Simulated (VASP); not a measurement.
Here is the system:

```
ZrS2
1.0
    3.59979     0.00000     0.00000
   -1.79990     3.11751     0.00000
    0.00000     0.00000     5.64323
Zr S
1 2
Direct
  0.00000   0.00000   0.00000
  0.66667   0.33333   0.74286
  0.33333   0.66667   0.25714
```

Computed with LDA (Ceperley-Alder, Perdew-Zunger), VASP's LDA PAW potentials (set 64) (plane waves; VASP). Settings: 400 eV cut-off, 16×16×9 Γ-centred mesh, Gaussian smearing of 0.010 eV, potentials Zr_sv S.

Q: Give the direction-averaged independent-particle dielectric function (no local fields, no excitons; a broadening of 0.1 eV leaves a tail below the gap, and fine structure carries the noise of the k-mesh).

A: 
```csv
ħω (eV),ε₁,ε₂
0.00,12.91,0.00
0.30,13.07,0.11
0.60,13.60,0.26
1.00,15.28,0.70
1.30,18.17,2.58
1.70,17.37,10.54
2.00,15.11,14.49
2.40,4.55,14.64
2.70,1.67,10.99
3.10,2.84,4.89
3.40,4.87,4.69
3.80,5.96,4.22
4.10,7.29,5.71
4.50,6.36,7.31
4.80,6.59,8.03
5.20,5.92,9.16
5.50,3.99,10.96
5.90,1.52,10.06
6.20,-0.39,9.58
6.60,-1.24,7.29
6.90,-0.82,6.35
7.30,-0.77,5.25
7.60,-0.43,5.05
8.00,-0.25,5.13
```
ε₂ peaks at 2.2 eV (height 17.2), 5.6 eV (height 11.1); ε₁(0) averages 12.91, so the electronic refractive index below the gap tends to √12.91 = 3.59.

The structure comes from a computed database's ZrS2 entry (P-3m1); how it stands against other phases isn't given here. It was relaxed first, which changed the volume by -11 %.
